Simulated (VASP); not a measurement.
Here is the system:

```
CrLiO2
1.0
    1.44056     0.83171     4.64323
   -1.44056     0.83171     4.64323
    0.00000    -1.66342     4.64323
Li Cr O
1 1 2
Direct
  0.00000   0.00000   0.00000
  0.50000   0.50000   0.50000
  0.24225   0.24225   0.24225
  0.75775   0.75775   0.75775
```

Method: LDA (Ceperley-Alder, Perdew-Zunger), VASP's LDA PAW potentials (set 64) (plane waves; VASP). Settings: 520 eV cut-off, Gaussian smearing of 0.050 eV, potentials Li_sv Cr_pv O.

The run has a spin-polarised start. With one Cr in the cell, the order is ferromagnetic. Other spin orders were not tried in this run.

**Question.** What does the run give for the cell moment, band gap (along the path) with the smallest direct gap where there is one?

**Answer.** 
The band gap (along the path) is 0.36 eV and the smallest direct gap (along the path) is 0.44 eV. The cell moment is 3.00 μB.

Total energies compare only between runs with the same potentials, cut-off and functional.

The structure comes from a computed database's LiCrO2 entry (R-3m); how it stands against other phases isn't given here. It was relaxed first.
